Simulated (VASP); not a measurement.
# LuAs (Pm-3m) in VASP: further runs

LuAs is run at these levels: PBE, r2SCAN; tasks: single point.

Program: VASP 6.6.1. These are calculated values, not measurements. Logs are shortened: lines on timing, memory, paths and dates and some standing lists are left out, and cuts for length are marked.

### Step 1. The cell of the first run

The structure is cubic, space group Pm-3m (No. 221). Conventional cell: a = 3.495 Å, b = 3.495 Å, c = 3.495 Å, α = 90.00°, β = 90.00°, γ = 90.00°. Lu (site symmetry m-3m) has 8 As at 3.03 Å and 6 Lu at 3.49 Å within 4.0 Å. Within 4.0 Å of As (site symmetry m-3m) lie 8 Lu at 3.03 Å and 6 As at 3.49 Å.

### Step 2. Single point, PBE, non-collinear spin, zero start, spin-orbit coupling

Contents of INCAR:

```
SYSTEM = LuAs
PREC     = Accurate       ! precision mode
ENCUT    = 600            ! plane-wave cutoff, eV
EDIFF    = 1E-6           ! SCF threshold, eV
ISMEAR   = -1             ! smearing method
SIGMA    = 0.02           ! smearing width, eV
LREAL    = .FALSE.        ! projectors in reciprocal space
LASPH    = .TRUE.         ! aspherical terms in the spheres
NELM     = 200            ! most SCF steps
ALGO     = Normal         ! electronic algorithm
ISIF     = 2              ! what is computed and relaxed
LWAVE    = .FALSE.        ! write WAVECAR
LCHARG   = .TRUE.         ! write CHGCAR
MAGMOM   = 0 0 0 0 0 0    ! initial moments
LORBIT   = 11             ! projections on sites
LSORBIT  = .TRUE.         ! spin-orbit coupling
GGA_COMPAT= .FALSE.      
LORBMOM  = .TRUE.       
GGA      = PE             ! functional
LVHAR    = .TRUE.       
NBANDS   = 42             ! bands
```

Contents of KPOINTS:

```
regular mesh
0
G
  4 4 4
  0 0 0
```

Contents of POSCAR:

```
LuAs
1.0
    3.4948491057      0.0000000000      0.0000000000
    0.0000000000      3.4948491057      0.0000000000
    0.0000000000      0.0000000000      3.4948491057
Lu As
1 1
Direct
    0.0000000000      0.0000000000      0.0000000000
    0.5000000000      0.5000000000      0.5000000000
```

Potentials or basis: VASP PAW PBE potentials, release 64 (Lu, As).

Started as:

```
$ cat potpaw_PBE.64/Lu/POTCAR potpaw_PBE.64/As/POTCAR > POTCAR
$ mpirun -np 1 vasp_ncl > vasp.out
```

OUTCAR:

```text
SYSTEM = LuAs
   PREC = Accurate
   ENCUT = 600
   EDIFF = 1E-6
   ISMEAR = -1
   LREAL = .FALSE.
   LASPH = .TRUE.
   NELM = 200
   ISIF = 2
   LORBIT = 11
   LSORBIT = .TRUE.
   GGA = PE

 ion  position               nearest neighbor table
   1  0.000  0.000  0.000-   2 3.03   2 3.03   2 3.03   2 3.03   2 3.03   2 3.03   2 3.03   2 3.03

   2  0.500  0.500  0.500-   1 3.03   1 3.03   1 3.03   1 3.03   1 3.03   1 3.03   1 3.03   1 3.03

  LATTYP: Found a simple cubic cell.
 ALAT       =     3.4948491057

  Lattice vectors:

 A1 = (   3.4948491057,   0.0000000000,   0.0000000000)
 A2 = (   0.0000000000,   3.4948491057,   0.0000000000)
 A3 = (   0.0000000000,   0.0000000000,   3.4948491057)

Analysis of symmetry for initial positions (statically):
=====================================================================
 Subroutine PRICEL returns:
 Original cell was already a primitive cell.

 Routine SETGRP: Setting up the symmetry group for a
 simple cubic supercell.

 Subroutine GETGRP returns: Found 48 space group operations
 (whereof 48 operations were pure point group operations)
 out of a pool of 48 trial point group operations.

The static configuration has the point symmetry O_h .

Analysis of symmetry for dynamics (positions and initial velocities):
=====================================================================
 Subroutine PRICEL returns:
 Original cell was already a primitive cell.

 Routine SETGRP: Setting up the symmetry group for a
 simple cubic supercell.

 Subroutine GETGRP returns: Found 48 space group operations
 (whereof 48 operations were pure point group operations)
 out of a pool of 48 trial point group operations.

The dynamic configuration has the point symmetry O_h .

Analysis of structural, dynamic, and magnetic symmetry:
=====================================================================
 Subroutine PRICEL returns:
 Original cell was already a primitive cell.

 Routine SETGRP: Setting up the symmetry group for a
 simple cubic supercell.

 Subroutine GETGRP returns: Found 48 space group operations
 (whereof 48 operations were pure point group operations)
 out of a pool of 48 trial point group operations.

The overall configuration has the point symmetry O_h .

 Subroutine INISYM returns: Found 48 space group operations
 (whereof 48 operations are pure point group operations),
 and found     1 'primitive' translations

----------------------------------------------------------------------------------------

                                     Primitive cell

  volume of cell :      42.6860

  direct lattice vectors                    reciprocal lattice vectors
     3.494849106  0.000000000  0.000000000     0.286135387  0.000000000  0.000000000
     0.000000000  3.494849106  0.000000000     0.000000000  0.286135387  0.000000000
     0.000000000  0.000000000  3.494849106     0.000000000  0.000000000  0.286135387

  length of vectors
     3.494849106  3.494849106  3.494849106     0.286135387  0.286135387  0.286135387

  position of ions in fractional coordinates (direct lattice)
     0.000000000  0.000000000  0.000000000
     0.500000000  0.500000000  0.500000000

  ion indices of the primitive-cell ions
   primitive index   ion index
                 1           1
                 2           2

----------------------------------------------------------------------------------------

[... 92 lines left out ...]

 number of electron      29.9999993 magnetization      -0.0000000     -0.0000000      0.0000000

 number of electron      29.9999993 magnetization       0.0000000      0.0000000     -0.0000000

 Free energy of the ion-electron system (eV)
  ---------------------------------------------------
  ext. energy  EPLUGINS =         0.00000000
  ---------------------------------------------------
  free energy    TOTEN  =       -11.65182570 eV

  energy without entropy =      -11.64389411  energy(sigma->0) =      -11.64785990

 E-fermi :   4.6102     XC(G=0): -11.2319

 val. band max:        4.5968183532   @ k =   0.5000   0.2500   0.0000
 cond. band min:       4.6284270289   @ k =   0.0000   0.0000   0.0000
 fundamental gap:      0.0316086757
 Fermi energy:         4.6101936218

 k-point     1 :       0.0000    0.0000    0.0000
  band No.  band energies     occupation
      1     -51.8155      1.00000
      2     -51.8155      1.00000
      3     -26.6764      1.00000
      4     -26.6764      1.00000
      5     -20.4165      1.00000
      6     -20.4165      1.00000
[... 439 lines left out ...]
     41      12.4063      0.00000
     42      12.6666      0.00000

------------------------ aborting loop because EDIFF is reached ----------------------------------------

  FORCE on cell =-STRESS in cart. coord.  units (eV):
  Direction    XX          YY          ZZ          XY          YZ          ZX
  --------------------------------------------------------------------------------------
  -------------------------------------------------------------------------------------
  Total        0.1901295      0.1901295      0.1901295      0.0000000     -0.0000000      0.0000000
  in kB        7.1363263      7.1363263      7.1363263      0.0000000     -0.0000000      0.0000000
  external PRESSURE =       7.1363263 kB  Pullay stress =       0.0000000 kB

 VOLUME and BASIS-vectors are now :
 -----------------------------------------------------------------------------
  energy-cutoff  :      600.00
  volume of cell :       42.69
      direct lattice vectors                 reciprocal lattice vectors
     3.494849106  0.000000000  0.000000000     0.286135387  0.000000000  0.000000000
     0.000000000  3.494849106  0.000000000     0.000000000  0.286135387  0.000000000
     0.000000000  0.000000000  3.494849106     0.000000000  0.000000000  0.286135387

 POSITION                                       TOTAL-FORCE (eV/Angst)
 -----------------------------------------------------------------------------------
      0.00000      0.00000      0.00000         0.000000      0.000000      0.000000
      1.74742      1.74742      1.74742         0.000000      0.000000      0.000000
 -----------------------------------------------------------------------------------
    total drift:                               -0.000000     -0.000000     -0.000000

  FREE ENERGIE OF THE ION-ELECTRON SYSTEM (eV)
  ---------------------------------------------------
  free  energy   TOTEN  =       -11.6518256970 eV

  energy  without entropy=      -11.6438941051  energy(sigma->0) =      -11.64785990

 orbital moment (x)

 # of ion     p       d       f       tot
 ------------------------------------------------
  1        -0.000   0.000  -0.000   0.000
  2         0.000  -0.000   0.000  -0.000
 ------------------------------------------------
           -0.000   0.000  -0.000   0.000

 orbital moment (y)

 # of ion     p       d       f       tot
 ------------------------------------------------
  1        -0.000  -0.000  -0.000  -0.000
  2         0.000   0.000   0.000   0.000
 ------------------------------------------------
            0.000  -0.000  -0.000  -0.000

 orbital moment (z)

 # of ion     p       d       f       tot
 ------------------------------------------------
  1         0.000  -0.000   0.000  -0.000
  2         0.000   0.000   0.000   0.000
 ------------------------------------------------
            0.000  -0.000   0.000  -0.000

 Spin-Orbit-Coupling matrix elements

 Ion:    1  E_soc:     -1.4229320
 l=   1
     0.0000000    -0.2272128    -0.2272128
    -0.2272128     0.0000000    -0.2272128
    -0.2272128    -0.2272128     0.0000000
 l=   2
     0.0000000    -0.0007464     0.0000000    -0.0007464    -0.0035329
    -0.0007464     0.0000000    -0.0026496    -0.0007464    -0.0008832
     0.0000000    -0.0026496     0.0000000    -0.0026496     0.0000000
    -0.0007464    -0.0007464    -0.0026496     0.0000000    -0.0008832
    -0.0035329    -0.0008832     0.0000000    -0.0008832     0.0000000
 l=   3
     0.0000000    -0.0005867     0.0000000     0.0000000     0.0000000    -0.0006179    -0.0036928
    -0.0005867     0.0000000    -0.0009779     0.0000000    -0.0009779    -0.0015646    -0.0005867
     0.0000000    -0.0009779     0.0000000    -0.0024733    -0.0004059    -0.0010074     0.0000000
     0.0000000     0.0000000    -0.0024733     0.0000000    -0.0024733     0.0000000     0.0000000
     0.0000000    -0.0009779    -0.0004059    -0.0024733     0.0000000    -0.0010074     0.0000000
    -0.0006179    -0.0015646    -0.0010074     0.0000000    -0.0010074     0.0000000    -0.0006179
    -0.0036928    -0.0005867     0.0000000     0.0000000     0.0000000    -0.0006179     0.0000000

 Ion:    2  E_soc:     -0.0302752
 l=   1
     0.0000000    -0.0050601    -0.0050601
    -0.0050601     0.0000000    -0.0050601
    -0.0050601    -0.0050601     0.0000000
 l=   2
     0.0000000     0.0000074     0.0000000     0.0000074     0.0000068
     0.0000074     0.0000000     0.0000051     0.0000074     0.0000017
     0.0000000     0.0000051     0.0000000     0.0000051     0.0000000
     0.0000074     0.0000074     0.0000051     0.0000000     0.0000017
     0.0000068     0.0000017     0.0000000     0.0000017     0.0000000
 l=   3
     0.0000000     0.0000000     0.0000000     0.0000000     0.0000000     0.0000000     0.0000000
     0.0000000     0.0000000     0.0000000     0.0000000     0.0000000     0.0000000     0.0000000
     0.0000000     0.0000000     0.0000000     0.0000000     0.0000000     0.0000000     0.0000000
     0.0000000     0.0000000     0.0000000     0.0000000     0.0000000     0.0000000     0.0000000
     0.0000000     0.0000000     0.0000000     0.0000000     0.0000000     0.0000000     0.0000000
     0.0000000     0.0000000     0.0000000     0.0000000     0.0000000     0.0000000     0.0000000
     0.0000000     0.0000000     0.0000000     0.0000000     0.0000000     0.0000000     0.0000000

 total charge

# of ion       s       p       d       f       tot
--------------------------------------------------
    1        2.229   6.062   0.872  13.989  23.152
    2        1.220   1.581   0.024   0.000   2.825
--------------------------------------------------
tot          3.450   7.642   0.896  13.989  25.978

 magnetization (x)

# of ion       s       p       d       f       tot
--------------------------------------------------
    1        0.000  -0.000   0.000  -0.000   0.000
    2       -0.000   0.000   0.000   0.000  -0.000
--------------------------------------------------
tot          0.000  -0.000   0.000  -0.000   0.000

 magnetization (y)

# of ion       s       p       d       f       tot
--------------------------------------------------
    1        0.000  -0.000   0.000   0.000   0.000
    2       -0.000   0.000  -0.000   0.000  -0.000
--------------------------------------------------
tot          0.000  -0.000   0.000   0.000   0.000

 magnetization (z)

# of ion       s       p       d       f       tot
--------------------------------------------------
    1        0.000   0.000   0.000   0.000   0.000
    2        0.000   0.000   0.000   0.000   0.000
--------------------------------------------------
tot          0.000   0.000   0.000   0.000   0.000
```

It took 67 s on 1 thread of Intel Xeon (Emerald Rapids), shared host; peak memory 0.26 GiB.

What came out:

```
Free energy                                           : -11.6518 eV
Pressure                                              : 0.7 GPa
Net moment                                            : 0.00 μB per cell
Valence electrons inside the program's atomic spheres : Lu 23.15; As 2.83
```

Moments on the atoms (μB; x, y, z):
```
Lu  0.00 0.00 0.00
As  0.00 0.00 0.00
```

Caveat: the k points lie up to 0.45 Å⁻¹ apart; the structure was generated, so it needn't be the stable form of LuAs.

[end of part 1 of 2]
